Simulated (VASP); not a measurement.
# MgAl2C2: phonons from a supercell, part 4 of 5

How does the lattice of MgAl2C2 vibrate? The start is a cell from a database of measured crystal structures.

VASP 6.6.1; PBEsol; plane waves and PAW (Al, Mg, C).

So far. Step 2 (Relax the host): The run ended after 8 ionic steps, 0.490 eV below its first step, once forces and stress met EDIFFG = -0.02. Step 3 (Tight relaxation): The run ended after 4 ionic steps, 0.000 eV below its first step, once forces and stress met EDIFFG = -0.002.

### Step 5. Force constants in the supercell

System of this step: MgAl2C2. The structure is trigonal, space group P-3m1 (No. 164). Conventional cell: a = 3.376 Å, b = 3.376 Å, c = 5.769 Å, α = 90.00°, β = 90.00°, γ = 120.00°. Nearest to Al lie 4 C at 2.00 to 2.20 Å. Mg has 6 C at 2.49 Å nearest. C has 4 Al at 2.00 to 2.20 Å and 3 Mg at 2.49 Å nearest. Farther neighbours are not listed.

Each independent atom is moved by 0.015 Å both ways; the forces give the force constants out to half the supercell.

The input, INCAR:

```
SYSTEM = MgAl2C2
PREC = Accurate
ENCUT = 480
EDIFF = 1E-07
NELM = 120
ISMEAR = 0
SIGMA = 0.05
LREAL = .FALSE.
ALGO = Fast
GGA = PS
NBANDS = 52
LWAVE = .FALSE.
LCHARG = .FALSE.
KPAR = 4
IBRION = 6
NSW = 1
NFREE = 2
POTIM = 0.015
ISIF = 0
ADDGRID = .TRUE.
```

The input, POSCAR:

```
MgAl2C2
1.0
   -5.0635487134      2.9234412128      5.7693981402
    5.0635487134     -2.9234412128      5.7693981402
    1.6878495712      2.9234412128     -5.7693981402
Al Mg C
8 4 8
Direct
    0.4917019302      0.6583685968      0.5000000000
    0.9917019302      0.1583685969      0.5000000000
    0.9917019302      0.6583685968      0.0000000000
    0.4917019302      0.1583685968      0.0000000000
    0.5082980698      0.3416314032      0.5000000000
    0.0082980699      0.8416314032      0.5000000000
    0.0082980699      0.3416314032      0.0000000000
    0.5082980699      0.8416314032      0.0000000000
    0.0000000000      0.0000000000      0.0000000000
    0.5000000000      0.5000000000      0.0000000000
    0.5000000000      0.0000000000      0.5000000000
    0.0000000000      0.5000000000      0.5000000000
    0.3012457471      0.4679124138      0.5000000000
    0.8012457471      0.9679124138      0.5000000000
    0.8012457471      0.4679124138      0.0000000000
    0.3012457471      0.9679124138      0.0000000000
    0.6987542529      0.5320875862      0.5000000000
    0.1987542529      0.0320875862      0.5000000000
    0.1987542529      0.5320875862      0.0000000000
    0.6987542529      0.0320875862      0.0000000000
```

The input, KPOINTS:

```
Automatic mesh
0
Gamma
5 5 5
0 0 0
```

The projector-augmented-wave data sets are Al, Mg and C (PBE family, release 64).

The run is started by

```
> mpirun -np 4 vasp_std
```

Output:

```text
[banner, memory and clock lines left out]
running    4 mpi-ranks, on    1 nodes
 distrk:  each k-point on    1 cores,    4 groups
 distr:  one band on    1 cores,    1 groups

 POSCAR found type information on POSCAR AlMgC
 POSCAR found :  3 types and      20 ions
|                                                                             |
|               ----> ADVICE to this user running VASP <----                  |
|                                                                             |
|     You have a (more or less) 'large supercell' and for larger cells it     |
|     might be more efficient to use real-space projection operators.         |
|     Therefore, try LREAL= Auto in the INCAR file.                           |
|     Mind: For very accurate calculation, you might also keep the            |
|     reciprocal projection scheme (i.e. LREAL=.FALSE.).                      |
|                                                                             |

 [... a notice as in an earlier step ...]

 LDA part: xc-table for (Slater+PW92), standard interpolation
 POSCAR, INCAR and KPOINTS ok, starting setup
 FFT: planning ... GRIDC
 FFT: planning ... GRID_SOFT
 FFT: planning ... GRID
 WAVECAR not read
 entering main loop
       N       E                     dE             d eps       ncg     rms          rms(c)
DAV:   1     0.143730227423E+03    0.14373E+03   -0.25043E+04  4112   0.994E+02
DAV:   2    -0.114337770750E+03   -0.25807E+03   -0.24022E+03  5188   0.178E+02
DAV:   3    -0.134419222193E+03   -0.20081E+02   -0.19884E+02  5252   0.470E+01
DAV:   4    -0.134817577713E+03   -0.39836E+00   -0.39751E+00  5192   0.743E+00
DAV:   5    -0.134826609459E+03   -0.90317E-02   -0.90268E-02  5272   0.113E+00    0.196E+01
RMM:   6    -0.118662332814E+03    0.16164E+02   -0.42131E+01  4056   0.165E+01    0.643E+00
RMM:   7    -0.118660697405E+03    0.16354E-02   -0.82930E+00  4056   0.878E+00    0.442E+00
RMM:   8    -0.118541814172E+03    0.11888E+00   -0.11698E+00  4056   0.375E+00    0.146E+00
RMM:   9    -0.118448163070E+03    0.93651E-01   -0.17935E-01  4057   0.126E+00    0.414E-01
RMM:  10    -0.118455923649E+03   -0.77606E-02   -0.10417E-01  4056   0.916E-01    0.377E-01
RMM:  11    -0.118450897823E+03    0.50258E-02   -0.21014E-02  4056   0.452E-01    0.726E-02
RMM:  12    -0.118451267234E+03   -0.36941E-03   -0.33069E-03  4056   0.200E-01    0.762E-02
RMM:  13    -0.118451101425E+03    0.16581E-03   -0.54908E-04  4098   0.742E-02    0.177E-02
RMM:  14    -0.118451111396E+03   -0.99708E-05   -0.13941E-04  4264   0.344E-02    0.114E-02
RMM:  15    -0.118451118844E+03   -0.74479E-05   -0.17300E-05  4060   0.148E-02    0.149E-02
RMM:  16    -0.118451110797E+03    0.80462E-05   -0.21828E-05  4056   0.132E-02    0.338E-03
RMM:  17    -0.118451111001E+03   -0.20413E-06   -0.53828E-06  4065   0.814E-03    0.808E-04
RMM:  18    -0.118451111112E+03   -0.11066E-06   -0.10770E-06  4051   0.358E-03    0.901E-04
RMM:  19    -0.118451111167E+03   -0.54768E-07   -0.77698E-07  3672   0.244E-03
   1 F= -.11845111E+03 E0= -.11845111E+03  d E =-.532163E-16
 Found     6 degrees of freedom:
 Finite differences POTIM= 0.01500 DOF=   6
 bond charge predicted
       N       E                     dE             d eps       ncg     rms          rms(c)
DAV:   1    -0.118448870857E+03    0.22403E-02   -0.28601E-02  7620   0.693E-01    0.576E-02
RMM:   2    -0.118449001648E+03   -0.13079E-03   -0.20201E-03  6552   0.178E-01    0.392E-02
RMM:   3    -0.118448979893E+03    0.21755E-04   -0.21604E-04  6552   0.655E-02    0.193E-02
RMM:   4    -0.118448978909E+03    0.98385E-06   -0.56558E-05  6552   0.311E-02    0.912E-03
RMM:   5    -0.118448979411E+03   -0.50193E-06   -0.12602E-05  6820   0.140E-02    0.687E-03
RMM:   6    -0.118448979595E+03   -0.18390E-06   -0.31934E-06  7042   0.664E-03    0.334E-03
RMM:   7    -0.118448979488E+03    0.10721E-06   -0.11497E-06  6541   0.329E-03    0.153E-03
RMM:   8    -0.118448979501E+03   -0.12665E-07   -0.19376E-07  4776   0.174E-03
   2 F= -.11844898E+03 E0= -.11844898E+03  d E =-.858117E-13
[... from here on, the cycles between the ionic steps are left out ...]
   3 F= -.11844898E+03 E0= -.11844898E+03  d E =-.126818E-12
   4 F= -.11844958E+03 E0= -.11844958E+03  d E =-.814425E-13
   5 F= -.11844953E+03 E0= -.11844953E+03  d E =-.161898E-12
   6 F= -.11845053E+03 E0= -.11845053E+03  d E =-.117164E-12
   7 F= -.11845053E+03 E0= -.11845053E+03  d E =-.118228E-12
   8 F= -.11845026E+03 E0= -.11845026E+03  d E =-.120366E-12
   9 F= -.11845026E+03 E0= -.11845026E+03  d E =-.121828E-12
  10 F= -.11844920E+03 E0= -.11844920E+03  d E =-.925329E-13
  11 F= -.11844920E+03 E0= -.11844920E+03  d E =-.167059E-12
  12 F= -.11845016E+03 E0= -.11845016E+03  d E =-.447979E-13
 Finite differences progress:
  Degree of freedom:   6/  6
  Displacement:        1/  2
  Total:              11/ 12
 bond charge predicted
       N       E                     dE             d eps       ncg     rms          rms(c)
DAV:   1    -0.118452186753E+03   -0.20312E-02   -0.20031E+00  4056   0.575E+00    0.209E-01
RMM:   2    -0.118450620674E+03    0.15661E-02   -0.13611E-02  4056   0.439E-01    0.103E-01
RMM:   3    -0.118450166541E+03    0.45413E-03   -0.26094E-03  4056   0.172E-01    0.298E-02
RMM:   4    -0.118450188481E+03   -0.21940E-04   -0.35500E-04  4057   0.719E-02    0.150E-02
RMM:   5    -0.118450194850E+03   -0.63692E-05   -0.68906E-05  4134   0.317E-02    0.598E-03
RMM:   6    -0.118450196570E+03   -0.17193E-05   -0.18492E-05  4310   0.154E-02    0.412E-03
RMM:   7    -0.118450196958E+03   -0.38797E-06   -0.37900E-06  4355   0.670E-03    0.321E-03
RMM:   8    -0.118450197066E+03   -0.10854E-06   -0.52965E-07  3451   0.234E-03    0.552E-04
RMM:   9    -0.118450197066E+03    0.29740E-09   -0.10765E-07  2912   0.107E-03
  13 F= -.11845020E+03 E0= -.11845020E+03  d E =-.369237E-12
 Finite differences progress:
  Degree of freedom:   6/  6
  Displacement:        2/  2
  Total:              12/ 12
```

The job ended after 39 min (4 MPI ranks of AMD EPYC 7R43, shared host; peak memory 4.9 GiB; 2.6 h of CPU time).

[end of part 4 of 5]

[Lines on the potential files, build, host, timing and source positions are cut from VASP's logs without a mark.]

[Logs are printed without paths, hosts, clocks, repeated set-up lines and the standing remarks that a program may print on its own settings, such as how far it seeks lower states.]

[Hosts, paths, dates, database ids (printed as entryN), source tags and the programs' standing remarks are cut or masked in the printed files.]

[Runs that stopped without an error message from VASP are left out.]
